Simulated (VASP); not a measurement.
# InH₂ClO: constrained RPA: how the levels kept from screening move one pair's Coulomb integrals

InH₂ClO, molecule in box, 5 atoms in the cell. PBE, constrained RPA for the effective Coulomb interaction; PAW potentials O_GW, In_d_GW, Cl_GW, H_GW (PBE set).

Room added around the molecule (Å): 8; Target states: HOMO and LUMO; Empty bands asked for: 360; Cutoff of the response function (eV): 80.

## Input

INCAR.step1:
```
ENCUT = 420
PREC = Accurate
ISMEAR = -1
SIGMA = 0.02
LASPH = True
EDIFF = 1E-7
GGA = PE
ALGO = Normal
NELM = 150
LWAVE = True
LCHARG = False
```

INCAR.step2, as INCAR.step1 but for:
```
- NELM = 150
+ NELM = 40
+ NELMIN = 12
+ NBANDS = 374
+ LOPTICS = True
```

INCAR.step3:
```
ENCUT = 420
PREC = Accurate
ISMEAR = -1
SIGMA = 0.02
LASPH = True
GGA = PE
ALGO = CRPA
NBANDS = 376
ENCUTGW = 80
PRECFOCK = Fast
LOCALIZED_BASIS = BLOCH
LWAVE = False
LCHARG = False
NTARGET_STATES = 14 15
```

INCAR.step4, as INCAR.step3 but for:
```
+ NCRPA_BANDS = 14 15
```

INCAR.step5 to INCAR.step6 change the same tag again: NCRPA_BANDS = 13 14 15 16, 12 13 14 15 16 17.

KPOINTS:
```
k-points
0
Gamma
  1 1 1
```

POSCAR:
```
InH2ClO
1.0
   11.0200000000      0.0000000000      0.0000000000
    0.0000000000     11.4400000000      0.0000000000
    0.0000000000      0.0000000000      9.5100000000
O In Cl H
1 1 1 2
Direct
    0.3896188800      0.5009790200      0.4207465800
    0.5565517200      0.5245804100      0.4884858000
    0.6326315800      0.3498339100      0.5792534200
    0.3631578900      0.4217307700      0.4344164000
    0.6368421100      0.6501660900      0.4842060900
```

Commands (each step's output is kept before the next begins):
```
cat potpaw_PBE.64/O_GW/POTCAR potpaw_PBE.64/In_d_GW/POTCAR potpaw_PBE.64/Cl_GW/POTCAR potpaw_PBE.64/H_GW/POTCAR > POTCAR
cp INCAR.step1 INCAR
mpirun -np 4 vasp_std > vasp.out
cp INCAR.step2 INCAR
mpirun -np 4 vasp_std > vasp.out
cp INCAR.step3 INCAR
mpirun -np 4 vasp_std > vasp.out
rm WFULL*.tmp
cp INCAR.step4 INCAR
mpirun -np 4 vasp_std > vasp.out
rm WFULL*.tmp
cp INCAR.step5 INCAR
mpirun -np 4 vasp_std > vasp.out
rm WFULL*.tmp
cp INCAR.step6 INCAR
mpirun -np 4 vasp_std > vasp.out
```

## Result

- Smallest screened Coulomb mean in the table (eV): 6.60
- Largest (eV): 6.78

The same integrals with different levels kept from screening:

| Transitions left out of the screening | Number of target states | Screened Coulomb mean (eV) | Screened exchange between states (eV) | Bare exchange between states (eV) |
|---|---|---|---|---|
| nothing | 2 | 6.60 | 0.14 | 0.17 |
| HOMO and LUMO (bands 14 to 15) | 2 | 6.60 | 0.15 | 0.17 |
| HOMO-1 to LUMO+1 (bands 13 to 16) | 2 | 6.75 | 0.15 | 0.17 |
| HOMO-2 to LUMO+2 (bands 12 to 17) | 2 | 6.78 | 0.15 | 0.17 |

Target levels:

| Band | Energy (eV) | Occupation |
|---|---|---|
| 14 | -6.81 | 1.00 |
| 15 | -1.93 | 0.00 |

Limits: another level lies only 0.04 eV from the targets, so small changes of the settings can swap it in.

VASP 6.6.1 took 287 s on 4 cores (Intel Xeon Platinum 8259CL @ 2.50GHz (Skylake/Cascade Lake)), a shared host.
